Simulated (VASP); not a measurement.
# SnS: computed properties

These are PBEsol GGA, VASP's PBE PAW potentials (set 64) (plane waves; VASP) values and carry that method's errors.

```
Quantity                                                                                                           Result
---------------------------------------------  --------------------------------------------------------------------------
space group                                                                                                       P-1 (2)
cell                                           a = 4.056 Å, b = 4.062 Å, c = 10.899 Å, α = 90.98°, β = 98.32°, γ = 90.00°
band gap (over mesh and band path)                                                                                1.24 eV
smallest direct gap (over mesh and band path)                                                                     1.25 eV
band-edge character                                                                indirect, U2-Γ at 0.18 to Γ-T2 at 0.82
optical Γ-point spectrum                                                    50i, 47i, 34, 37, 69, 170 (×2), 242, 293 cm⁻¹
```

```
CELL_PARAMETERS angstrom
      4.06199    -0.00039     0.01165
      0.00024     4.05612     0.00982
      0.15570     1.55115    10.78738
ATOMIC_POSITIONS crystal
  Sn 0.25541 0.30068 0.36855
  Sn 0.74459 0.69932 0.63145
  S  0.24517 0.20890 0.60541
  S  0.75483 0.79110 0.39459
```

The cell holds vacuum, so volume and density refer to the whole cell.  The cell holds a wide vacuum, so values per volume refer to the whole cell. Unless said otherwise, spin-orbit coupling is left out, though it shifts the bands of the heavy elements here.

The cell is a sheet with vacuum, built from a database entry that may be metastable or hypothetical. It isn't bulk SnS. Its two imaginary Γ-point modes show that this structure is a saddle point at this level, not a minimum, so the band gap and spectrum are those of the undistorted sheet.
